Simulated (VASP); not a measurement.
Level of theory: revPBE GGA, VASP's PBE PAW potentials (set 64) (plane waves; VASP 6.6.1).

VASP ran on this input.

**POSCAR**
```
N2
1
    5.4821170000     0.0000000000     0.0000000000
    0.0000000000     5.4821170000     0.0000000000
    0.0000000000     0.0000000000     5.4821170000
N
8
Direct
  0.0574000000   0.0574000000   0.0574000000
  0.9426000000   0.9426000000   0.9426000000
  0.4426000000   0.9426000000   0.5574000000
  0.5574000000   0.0574000000   0.4426000000
  0.5574000000   0.4426000000   0.9426000000
  0.4426000000   0.5574000000   0.0574000000
  0.9426000000   0.5574000000   0.4426000000
  0.0574000000   0.4426000000   0.5574000000
```

### KPOINTS
```
K-points
0
G
  5 5 5
0.5 0.5 0.5
```

### INCAR
```
! general
SYSTEM=N2
PREC  =Accurate
ENCUT =400   ! plane-wave cut-off (eV)
LREAL =.FALSE.   ! projection in real space or not
LASPH =.TRUE.

! electronic loop
EDIFF =1E-6   ! SCF stop (eV)
NELM  =100   ! most electronic steps
ALGO  =Normal   ! blocked Davidson

! smearing
ISMEAR=0
SIGMA =0.01

! functional
GGA   =RE   ! revPBE

! ions
ISIF  =2   ! forces and stress, cell fixed

! output
LWAVE =.FALSE.
LCHARG=.FALSE.
```

POTCAR, in this order: N (PBE.64 set). Program: vasp_std.

Output of the run:

OSZICAR:
```
       N       E                     dE             d eps       ncg     rms          rms(c)
DAV:   1     0.236423762058E+03    0.23642E+03   -0.16780E+04   558   0.111E+03
DAV:   2    -0.481180617365E+02   -0.28454E+03   -0.27882E+03   738   0.289E+02
DAV:   3    -0.677915984454E+02   -0.19674E+02   -0.19610E+02   592   0.867E+01
DAV:   4    -0.681595040686E+02   -0.36791E+00   -0.36778E+00   857   0.113E+01
DAV:   5    -0.681617129567E+02   -0.22089E-02   -0.22087E-02   695   0.897E-01    0.164E+01
DAV:   6    -0.651896221304E+02    0.29721E+01   -0.43346E+00   638   0.123E+01    0.959E+00
DAV:   7    -0.645886339152E+02    0.60099E+00   -0.28677E+00   703   0.103E+01    0.281E+00
DAV:   8    -0.645988436087E+02   -0.10210E-01   -0.20256E-01   678   0.286E+00    0.406E-01
DAV:   9    -0.645984841525E+02    0.35946E-03   -0.86519E-03   715   0.566E-01    0.174E-01
DAV:  10    -0.645989761015E+02   -0.49195E-03   -0.12571E-03   638   0.289E-01    0.718E-02
DAV:  11    -0.645989718947E+02    0.42068E-05   -0.87509E-05   705   0.790E-02    0.894E-03
DAV:  12    -0.645989729781E+02   -0.10834E-05   -0.10761E-05   752   0.228E-02    0.118E-02
DAV:  13    -0.645989746705E+02   -0.16924E-05   -0.12796E-06   553   0.104E-02    0.105E-03
DAV:  14    -0.645989746164E+02    0.54149E-07   -0.15933E-07   531   0.321E-03
   1 F= -.64598975E+02 E0= -.64598975E+02  d E =-.817589E-21
```

**OUTCAR**
```
------------------------ aborting loop because EDIFF is reached ----------------------------------------
  FORCE on cell =-STRESS in cart. coord.  units (eV):
  Direction    XX          YY          ZZ          XY          YZ          ZX
  --------------------------------------------------------------------------------------
  Total        4.2019859      4.2019859      4.2019859     -0.0000000      0.0000000     -0.0000000
  in kB       40.8620614     40.8620614     40.8620614     -0.0000000      0.0000000     -0.0000000
  external PRESSURE =      40.8620614 kB  Pullay stress =       0.0000000 kB
  volume of cell :      164.76
      direct lattice vectors                 reciprocal lattice vectors
     5.482117000  0.000000000  0.000000000     0.182411284  0.000000000  0.000000000
     0.000000000  5.482117000  0.000000000     0.000000000  0.182411284  0.000000000
     0.000000000  0.000000000  5.482117000     0.000000000  0.000000000  0.182411284
 POSITION                                       TOTAL-FORCE (eV/Angst)
 -----------------------------------------------------------------------------------
      0.31467      0.31467      0.31467         2.784234      2.784234      2.784234
      5.16744      5.16744      5.16744        -2.784234     -2.784234     -2.784234
      2.42638      5.16744      3.05573        -2.784234     -2.784234      2.784234
      3.05573      0.31467      2.42638         2.784234      2.784234     -2.784234
      3.05573      2.42638      5.16744         2.784234     -2.784234     -2.784234
      2.42638      3.05573      0.31467        -2.784234      2.784234      2.784234
      5.16744      3.05573      2.42638        -2.784234      2.784234     -2.784234
      0.31467      2.42638      3.05573         2.784234     -2.784234      2.784234
 -----------------------------------------------------------------------------------
    total drift:                                0.000000     -0.000000     -0.000000
  FREE ENERGIE OF THE ION-ELECTRON SYSTEM (eV)
  ---------------------------------------------------
  free  energy   TOTEN  =       -64.5989746164 eV

  energy  without entropy=      -64.5989746164  energy(sigma->0) =      -64.59897462
```
(Selected blocks of OUTCAR.)

OUTCAR:
```
 val. band max:       -6.0425395214   @ k =   0.5000   0.1000   0.1000

 cond. band min:       1.4680565001   @ k =   0.1000   0.1000   0.1000


 Fermi energy:        -5.9779377441

 k-point     1 :       0.1000    0.1000    0.1000
  band No.  band energies     occupation
      1     -24.7042      2.00000
      2     -24.6406      2.00000
      3     -24.6405      2.00000
      4     -24.6405      2.00000
      5      -9.6468      2.00000
      6      -9.6468      2.00000
      7      -9.6383      2.00000
      8      -9.4520      2.00000
      9      -7.9726      2.00000
     10      -7.9212      2.00000
     11      -7.9212      2.00000
     12      -7.7347      2.00000
     13      -7.7347      2.00000
     14      -7.6571      2.00000
     15      -7.5392      2.00000
     16      -7.5392      2.00000
     17      -6.8901      2.00000
     18      -6.0653      2.00000
     19      -6.0653      2.00000
     20      -6.0563      2.00000
     21       1.4681      0.00000
     22       1.4922      0.00000
     23       1.4922      0.00000
     24       2.3361      0.00000
     25       2.3732      0.00000

 k-point     2 :       0.3000    0.1000    0.1000
  band No.  band energies     occupation
      1     -24.6917      2.00000
      2     -24.6532      2.00000
      3     -24.6409      2.00000
      4     -24.6407      2.00000
      5      -9.6395      2.00000
      6      -9.6311      2.00000
      7      -9.6062      2.00000
      8      -9.4893      2.00000
      9      -8.0115      2.00000
     10      -7.9522      2.00000
     11      -7.8793      2.00000
     12      -7.7863      2.00000
     13      -7.7481      2.00000
     14      -7.7081      2.00000
     15      -7.5841      2.00000
     16      -7.5716      2.00000
     17      -6.6373      2.00000
     18      -6.1600      2.00000
     19      -6.0566      2.00000
     20      -6.0464      2.00000
     21       1.6047      0.00000
     22       1.6429      0.00000
     23       1.7293      0.00000
...
```

At this cut-off the stress carries a Pulay error, which pulls relaxed volumes low.

The structure is a computed database's N2 entry (molecular crystal, Pa-3) with its cell scaled, which also changes the N–N bond length; how it stands against other phases isn't given here. Neither the cell nor the atoms were relaxed at this level, so the large forces and the pressure belong to this scaled geometry, not to N2 at equilibrium.
